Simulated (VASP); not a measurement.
VASP runs on Rb (bcc) share one base input (PBE GGA, plane waves, VASP's PBE PAW potentials (set 64)) and change the settings named in each case.

POSCAR:
```
Rb
1
   -2.8713500000     2.8833540000     2.8512290000
    2.8713500000    -2.8833540000     2.8512290000
    2.8713500000     2.8833540000    -2.8512290000
Rb
1
Direct
  0.0000000000   0.0000000000   0.0000000000
```

### KPOINTS
```
Automatic mesh
0
Gamma
8 8 8
0 0 0
```

INCAR:
```
LMAXMIX = 4   ! l cut-off of mixed one-centre charges
LASPH = .TRUE.   ! aspherical one-centre terms
ISMEAR = 1   ! Methfessel-Paxton
LWAVE = .FALSE.
SYSTEM = Rb
PREC = Accurate
EDIFF = 1E-6
NELM = 100
ENCUT = 400   ! plane-wave cut-off (eV)
ALGO = Normal
ISIF = 2
LCHARG = .FALSE.
LREAL = .FALSE.   ! projection in real space or not
SIGMA = 0.1   ! width (eV)
GGA = PE   ! PBE
```

POTCAR, in this order: Rb_sv (PBE.64 set). Program: vasp_std.

```
change        pressure (GPa)  electronic steps
------------  --------------  ----------------
base run               -0.09                10
EDIFF = 1E-2           -0.74                 6
EDIFF = 1E-3           -0.70                 6
EDIFF = 1E-4           -0.10                 9
EDIFF = 1E-5           -0.10                 9
EDIFF = 1E-8           -0.09                13
```

Left out are runs that ran out of time, are held back, or changed the cell or the kind of run, fixed moments of cells without a moment, rows past the twelfth, gaps on odd meshes, pressures of charged cells and columns that move by less than the noise.

The compound is Rb in the bcc structure. The cell was not relaxed at this level, it is distorted from the ideal structure.
